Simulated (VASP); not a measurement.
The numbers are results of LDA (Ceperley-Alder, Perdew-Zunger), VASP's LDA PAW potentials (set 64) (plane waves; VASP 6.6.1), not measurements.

A VASP calculation is set up with these files.

File KPOINTS:
```
Automatic mesh
0
Gamma
7 7 4
0 0 0
```

**INCAR**
```
! general
SYSTEM   = Mg3Sb2
PREC     = Accurate
ENCUT    = 400
LREAL    = F
LASPH    = T

! electronic loop
EDIFF    = 1E-8
NELM     = 100
ALGO     = Normal
LMAXMIX  = 4

! smearing
ISMEAR   = 0
SIGMA    = 0.01

! ions
IBRION   = 8
NSW      = 1

! output
LWAVE    = F
LCHARG   = F

! other
LEPSILON = T
```

### POSCAR
```
Mg3Sb2
14.2073780
  0.1584665932  -0.2744722014   0.0000000000
  0.1584665932   0.2744722014   0.0000000000
  0.0000000000   0.0000000000   0.4999999915
Mg Sb
3 2
Cart
  0.3169331863   0.0000000000   0.0000000000
  0.1584665932   0.0914909168   0.3163320051
  0.1584665932  -0.0914909168   0.1836679864
  0.1584665932   0.0914909168   0.1120666412
  0.1584665932  -0.0914909168   0.3879333503
```

POTCAR, in this order: Mg Sb (LDA.64 set). Program: vasp_std.

What VASP printed:

**OSZICAR**
```
...
RMM:   5    -0.537519291861E+01   -0.44782E-01   -0.11207E-02  1137   0.580E-01    0.844E-02
RMM:   6    -0.538421886801E+01   -0.90259E-02   -0.10192E-03  1181   0.145E-01    0.508E-02
RMM:   7    -0.538513547377E+01   -0.91661E-03   -0.80912E-05  1167   0.415E-02    0.182E-02
RMM:   8    -0.538452705719E+01    0.60842E-03   -0.24293E-05  1184   0.150E-02    0.120E-03
RMM:   9    -0.538457838714E+01   -0.51330E-04   -0.21002E-05  1211   0.348E-03    0.156E-03
RMM:  10    -0.538457488294E+01    0.35042E-05   -0.30030E-06  1219   0.987E-04    0.463E-04
RMM:  11    -0.538461464745E+01   -0.39765E-04    0.12417E-06  1185   0.581E-04    0.115E-04
RMM:  12    -0.538461346203E+01    0.11854E-05    0.10929E-06   825   0.161E-04    0.824E-05
RMM:  13    -0.538461112934E+01    0.23327E-05   -0.25414E-07   809   0.171E-04    0.226E-05
RMM:  14    -0.538461160575E+01   -0.47642E-06   -0.90577E-07   451   0.134E-04    0.183E-06
 Linear response DOF=           6
 Linear response progress:
  Degree of freedom:   1/  6
       N       E                     dE             d eps       ncg     rms          rms(c)
RMM:   1    -0.264622482746E-02   -0.26462E-02   -0.20856E-03  2911   0.360E-01
RMM:   2    -0.217301396949E-02    0.47321E-03   -0.21337E-04  2263   0.879E-02    0.263E-02
RMM:   3    -0.215962224199E-02    0.13392E-04   -0.10080E-05  2411   0.193E-02    0.151E-02
RMM:   4    -0.215480258827E-02    0.48197E-05   -0.10376E-05  2330   0.151E-02    0.241E-03
RMM:   5    -0.215046933944E-02    0.43332E-05   -0.82700E-07  2511   0.349E-03    0.701E-04
RMM:   6    -0.214790137461E-02    0.25680E-05   -0.90508E-08  2478   0.112E-03    0.177E-04
RMM:   7    -0.214749049644E-02    0.41088E-06   -0.26701E-08  2581   0.270E-04    0.422E-05
RMM:   8    -0.214754687195E-02   -0.56376E-07   -0.24631E-08  2634   0.913E-05    0.111E-05
RMM:   9    -0.214755300379E-02   -0.61318E-08   -0.68505E-09  2760   0.357E-05    0.141E-06
 Linear response progress:
  Degree of freedom:   2/  6
       N       E                     dE             d eps       ncg     rms          rms(c)
RMM:   1    -0.357930148211E-02   -0.35793E-02    0.33305E-03  1644   0.396E-01
RMM:   2    -0.283235631865E-02    0.74695E-03   -0.36731E-04  1074   0.111E-01    0.355E-02
RMM:   3    -0.272201416221E-02    0.11034E-03   -0.99497E-05  1121   0.382E-02    0.192E-02
RMM:   4    -0.264724843115E-02    0.74766E-04   -0.10710E-04  1175   0.350E-02    0.587E-03
RMM:   5    -0.263211458276E-02    0.15134E-04   -0.53459E-06  1155   0.117E-02    0.159E-03
RMM:   6    -0.263035452287E-02    0.17601E-05    0.35587E-08  1133   0.236E-03    0.642E-04
RMM:   7    -0.262999070621E-02    0.36382E-06    0.62986E-08  1177   0.741E-04    0.212E-04
RMM:   8    -0.263029581953E-02   -0.30511E-06    0.14633E-08  1137   0.220E-04    0.640E-05
RMM:   9    -0.263033139245E-02   -0.35573E-07    0.15714E-08  1183   0.112E-04    0.753E-06
RMM:  10    -0.263033414283E-02   -0.27504E-08   -0.15600E-08  1196   0.177E-05    0.394E-06
 Linear response progress:
  Degree of freedom:   3/  6
       N       E                     dE             d eps       ncg     rms          rms(c)
RMM:   1    -0.283702766444E-02   -0.28370E-02   -0.13810E-03  4924   0.396E-01
RMM:   2    -0.240157008222E-02    0.43546E-03   -0.21515E-04  3792   0.917E-02    0.285E-02
RMM:   3    -0.238343076214E-02    0.18139E-04   -0.14298E-05  4101   0.224E-02    0.163E-02
RMM:   4    -0.237809460086E-02    0.53362E-05   -0.11061E-05  3915   0.177E-02    0.295E-03
RMM:   5    -0.237383878532E-02    0.42558E-05    0.15402E-06  4225   0.471E-03    0.568E-04
RMM:   6    -0.237246748190E-02    0.13713E-05    0.21786E-07  4213   0.121E-03    0.222E-04
RMM:   7    -0.237205196115E-02    0.41552E-06    0.10508E-07  4143   0.344E-04    0.456E-05
RMM:   8    -0.237212884247E-02   -0.76881E-07    0.22698E-08  4380   0.139E-04    0.154E-05
RMM:   9    -0.237213096348E-02   -0.21210E-08    0.24385E-08  4698   0.465E-05    0.230E-06
 Linear response progress:
  Degree of freedom:   4/  6
       N       E                     dE             d eps       ncg     rms          rms(c)
RMM:   1    -0.412991384508E-02   -0.41299E-02    0.73886E-04  1589   0.428E-01
RMM:   2    -0.322325476808E-02    0.90666E-03   -0.36931E-04  1069   0.114E-01    0.330E-02
RMM:   3    -0.318046375801E-02    0.42791E-04   -0.36869E-05  1136   0.288E-02    0.183E-02
RMM:   4    -0.315231362288E-02    0.28150E-04   -0.30452E-05  1144   0.220E-02    0.496E-03
RMM:   5    -0.314738635808E-02    0.49273E-05   -0.30893E-06  1163   0.770E-03    0.114E-03
RMM:   6    -0.314676656516E-02    0.61979E-06   -0.10783E-07  1143   0.165E-03    0.504E-04
RMM:   7    -0.314645799083E-02    0.30857E-06   -0.20933E-08  1172   0.672E-04    0.126E-04
RMM:   8    -0.314655783970E-02   -0.99849E-07   -0.15745E-09  1169   0.171E-04    0.534E-05
RMM:   9    -0.314658508979E-02   -0.27250E-07   -0.19560E-09  1199   0.539E-05    0.111E-05
RMM:  10    -0.314659706196E-02   -0.11972E-07   -0.59482E-09  1191   0.212E-05    0.283E-06
RMM:  11    -0.314659901108E-02   -0.19491E-08   -0.25627E-09  1195   0.865E-06    0.978E-07
 Linear response progress:
  Degree of freedom:   5/  6
       N       E                     dE             d eps       ncg     rms          rms(c)
RMM:   1    -0.299004122913E-01   -0.29900E-01    0.55106E-02  4555   0.143E+00
RMM:   2    -0.298024992702E-01    0.97913E-04   -0.15650E-03  3814   0.233E-01    0.610E-02
RMM:   3    -0.299337410234E-01   -0.13124E-03   -0.14615E-04  4063   0.607E-02    0.346E-02
RMM:   4    -0.302497385974E-01   -0.31600E-03   -0.11997E-04  3911   0.486E-02    0.570E-03
RMM:   5    -0.302655372812E-01   -0.15799E-04    0.11208E-05  4241   0.111E-02    0.116E-03
RMM:   6    -0.302638690710E-01    0.16682E-05   -0.11250E-05  4327   0.227E-03    0.752E-04
RMM:   7    -0.302625793531E-01    0.12897E-05    0.52895E-09  4272   0.700E-04    0.996E-05
RMM:   8    -0.302626621932E-01   -0.82840E-07    0.12509E-07  4261   0.218E-04    0.282E-05
RMM:   9    -0.302623755560E-01    0.28664E-06    0.18357E-07  4800   0.728E-05    0.142E-05
RMM:  10    -0.302624932432E-01   -0.11769E-06    0.41416E-09  5631   0.367E-05    0.223E-06
RMM:  11    -0.302624853306E-01    0.79126E-08   -0.13354E-08  5772   0.269E-05    0.730E-07
 Linear response progress:
  Degree of freedom:   6/  6
       N       E                     dE             d eps       ncg     rms          rms(c)
RMM:   1    -0.382077306374E-01   -0.38208E-01    0.57477E-02  1238   0.145E+00
RMM:   2    -0.369363302436E-01    0.12714E-02   -0.16234E-03  1068   0.240E-01    0.517E-02
RMM:   3    -0.369638224325E-01   -0.27492E-04   -0.32357E-04  1106   0.717E-02    0.268E-02
RMM:   4    -0.370816229546E-01   -0.11780E-03   -0.76627E-05  1130   0.338E-02    0.976E-03
RMM:   5    -0.371340448514E-01   -0.52422E-04   -0.59883E-06  1140   0.120E-02    0.183E-03
RMM:   6    -0.371398181443E-01   -0.57733E-05   -0.29360E-07  1174   0.270E-03    0.806E-04
RMM:   7    -0.371383797539E-01    0.14384E-05   -0.38994E-08  1159   0.922E-04    0.176E-04
RMM:   8    -0.371379873302E-01    0.39242E-06   -0.27329E-09  1196   0.184E-04    0.648E-05
RMM:   9    -0.371382083314E-01   -0.22100E-06   -0.11240E-09  1155   0.818E-05    0.135E-05
RMM:  10    -0.371382055721E-01    0.27593E-08    0.55159E-10  1232   0.297E-05    0.333E-06
 Linear response finished
```

OUTCAR:
```
------------------------ aborting loop because EDIFF is reached ----------------------------------------

 HEAD OF MICROSCOPIC STATIC DIELECTRIC TENSOR (INDEPENDENT PARTICLE, excluding Hartree and local field effects)
 ------------------------------------------------------
          16.247255     0.000000     0.000000
           0.000000    16.247256     0.000000
          -0.000000    -0.000000    16.914322
 ------------------------------------------------------

 MACROSCOPIC STATIC DIELECTRIC TENSOR (including local field effects in DFT)
 ------------------------------------------------------
          14.872206     0.000000    -0.000000
           0.000000    14.872208    -0.000000
           0.000000    -0.000000    15.655533
 ------------------------------------------------------

 PIEZOELECTRIC TENSOR (including local field effects)  for field in x, y, z        (e  Angst)
          XX          YY          ZZ          XY          YZ          ZX
  --------------------------------------------------------------------------------
  x     0.00000     0.00000     0.00000     0.00000     0.00000     0.00000
  y     0.00000     0.00000     0.00000     0.00000     0.00000     0.00000
  z     0.00000     0.00000     0.00000     0.00000     0.00000     0.00000

 PIEZOELECTRIC TENSOR (including local field effects)  for field in x, y, z        (C/m^2)
          XX          YY          ZZ          XY          YZ          ZX
  --------------------------------------------------------------------------------
  x     0.00000     0.00000     0.00000     0.00000     0.00000     0.00000
  y     0.00000     0.00000     0.00000     0.00000     0.00000     0.00000
  z     0.00000     0.00000     0.00000     0.00000     0.00000     0.00000

 BORN EFFECTIVE CHARGES (including local field effects) (in |e|, cummulative output)
 ---------------------------------------------------------------------------------
 ion    1
    1     3.21945     0.00000     0.00000
    2     0.00000     3.21945    -0.00000
    3    -0.00000     0.00000     2.99153
 ion    2
    1     1.86591     0.00000     0.00000
    2     0.00000     1.86591     0.00000
    3     0.00000    -0.00000     1.81585
 ion    3
    1     1.86591     0.00000     0.00000
    2     0.00000     1.86591     0.00000
    3     0.00000    -0.00000     1.81585
 ion    4
    1    -3.47563     0.00000     0.00000
    2     0.00000    -3.47563    -0.00000
    3    -0.00000    -0.00000    -3.31161
 ion    5
    1    -3.47563     0.00000     0.00000
    2     0.00000    -3.47563    -0.00000
    3    -0.00000    -0.00000    -3.31161

   1 f  =    7.524403 THz    47.277217 2PiTHz  250.987061 cm-1    31.118416 meV
             X         Y         Z           dx          dy          dz
      0.000000  0.000000  0.000000     0.000000   -0.000000   -0.566923
      2.251395  1.299846  4.494248     0.000000   -0.000000    0.568420
      2.251395 -1.299846  2.609441    -0.000000    0.000000    0.568420
      2.251395  1.299846  1.592173     0.000000    0.000000   -0.127273
      2.251395 -1.299846  5.511516    -0.000000    0.000000   -0.127273

   2 f  =    7.413970 THz    46.583350 2PiTHz  247.303432 cm-1    30.661704 meV
             X         Y         Z           dx          dy          dz
      0.000000  0.000000  0.000000    -0.000000   -0.000000    0.000000
      2.251395  1.299846  4.494248     0.000000   -0.675657   -0.000000
      2.251395 -1.299846  2.609441    -0.000000    0.675657    0.000000
      2.251395  1.299846  1.592173     0.000000   -0.208537   -0.000000
      2.251395 -1.299846  5.511516    -0.000000    0.208537   -0.000000

   3 f  =    7.413970 THz    46.583348 2PiTHz  247.303422 cm-1    30.661703 meV
             X         Y         Z           dx          dy          dz
      0.000000  0.000000  0.000000     0.000000   -0.000000   -0.000000
      2.251395  1.299846  4.494248    -0.675657   -0.000000    0.000000
      2.251395 -1.299846  2.609441     0.675657    0.000000    0.000000
      2.251395  1.299846  1.592173    -0.208537   -0.000000   -0.000000
      2.251395 -1.299846  5.511516     0.208537    0.000000   -0.000000

   4 f  =    6.815589 THz    42.823606 2PiTHz  227.343564 cm-1    28.186997 meV
             X         Y         Z           dx          dy          dz
      0.000000  0.000000  0.000000    -0.000000    0.012093    0.000000
      2.251395  1.299846  4.494248     0.000000   -0.646574    0.000000
      2.251395 -1.299846  2.609441     0.000000   -0.646574   -0.000000
      2.251395  1.299846  1.592173    -0.000000    0.286128   -0.000000
      2.251395 -1.299846  5.511516    -0.000000    0.286128    0.000000

   5 f  =    6.815588 THz    42.823604 2PiTHz  227.343556 cm-1    28.186996 meV
             X         Y         Z           dx          dy          dz
      0.000000  0.000000  0.000000     0.012093    0.000000    0.000000
      2.251395  1.299846  4.494248    -0.646574   -0.000000    0.000000
      2.251395 -1.299846  2.609441    -0.646574   -0.000000   -0.000000
      2.251395  1.299846  1.592173     0.286128    0.000000    0.000000
      2.251395 -1.299846  5.511516     0.286128    0.000000    0.000000

   6 f  =    6.671095 THz    41.915728 2PiTHz  222.523789 cm-1    27.589421 meV
             X         Y         Z           dx          dy          dz
      0.000000  0.000000  0.000000    -0.000000   -0.000000    0.000000
      2.251395  1.299846  4.494248     0.000000    0.000000    0.701065
      2.251395 -1.299846  2.609441     0.000000    0.000000   -0.701065
      2.251395  1.299846  1.592173    -0.000000   -0.000000   -0.092237
      2.251395 -1.299846  5.511516    -0.000000   -0.000000    0.092237

   7 f  =    4.581037 THz    28.783505 2PiTHz  152.806950 cm-1    18.945639 meV
             X         Y         Z           dx          dy          dz
      0.000000  0.000000  0.000000     0.000000   -0.000000    0.775797
      2.251395  1.299846  4.494248    -0.000000    0.000000    0.316453
      2.251395 -1.299846  2.609441    -0.000000    0.000000    0.316453
      2.251395  1.299846  1.592173     0.000000    0.000000   -0.314526
      2.251395 -1.299846  5.511516    -0.000000    0.000000   -0.314526

   8 f  =    4.101443 THz    25.770126 2PiTHz  136.809412 cm-1    16.962198 meV
...
```
(Selected blocks of OUTCAR.)

The dielectric response may not be converged in the k-mesh; for small gaps it tends to come out too large. Tensors are in the Cartesian frame of the cell as typed.

The compound is Mg3Sb2 in the a-la2o3 structure. It was relaxed first.
